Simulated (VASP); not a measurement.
Input:

```yaml
crystal:
  lattice:
    - [5.13443, 0.00000, -0.00732]
    - [0.00000, 5.21123, 0.00000]
    - [-0.87802, 0.00000, 5.23216]
  atoms:
    - { symbol: Zr, position: [0.72299, 0.95697, 0.79036] }
    - { symbol: Zr, position: [0.27701, 0.04303, 0.20964] }
    - { symbol: Zr, position: [0.27701, 0.45697, 0.70964] }
    - { symbol: Zr, position: [0.72299, 0.54303, 0.29036] }
    - { symbol: O, position: [0.06889, 0.16611, 0.84361] }
    - { symbol: O, position: [0.93111, 0.83389, 0.15639] }
    - { symbol: O, position: [0.93111, 0.66611, 0.65639] }
    - { symbol: O, position: [0.06889, 0.33389, 0.34361] }
    - { symbol: O, position: [0.55100, 0.25733, 0.02098] }
    - { symbol: O, position: [0.44900, 0.74267, 0.97902] }
    - { symbol: O, position: [0.44900, 0.75733, 0.47902] }
    - { symbol: O, position: [0.55100, 0.24267, 0.52098] }
```

Method: PBEsol GGA, VASP's PBE PAW potentials (set 64) (plane waves; VASP 6.6.1). Settings: 520 eV cut-off, 5×5×5 Γ-centred mesh, tetrahedra with Blöchl corrections, potentials Zr_sv O.

Problem. Tabulate the total density of states (states/eV per cell) against energy (eV; zero at the valence-band maximum or, without a gap, the Fermi level).

Solution. 
(E (eV), DOS (states/eV)): (-9.96, 0.00); (-9.27, 0.00); (-8.58, 0.00); (-7.88, 0.00); (-7.08, 0.00); (-6.39, 0.00); (-5.69, 0.00); (-5.00, 1.65); (-4.31, 12.3); (-3.50, 9.13); (-2.81, 8.62); (-2.12, 11.5); (-1.43, 12.3); (-0.74, 12.3); (-0.04, 0.86); (0.65, 0.00); (1.46, 0.00); (2.15, 0.00); (2.84, 0.00); (3.53, 0.00); (4.22, 7.67); (5.03, 5.40); (5.72, 9.74)The table stops where the run's few empty bands run out, not at a gap in the conduction band. Its highest conduction-band values may already be too low, since bands further up are missing.
Within 2 eV below the valence-band maximum the largest weight inside VASP's projection spheres is O p.

The structure comes from a computed database's ZrO2 entry (P2_1/c), monoclinic zirconia. It was relaxed first.
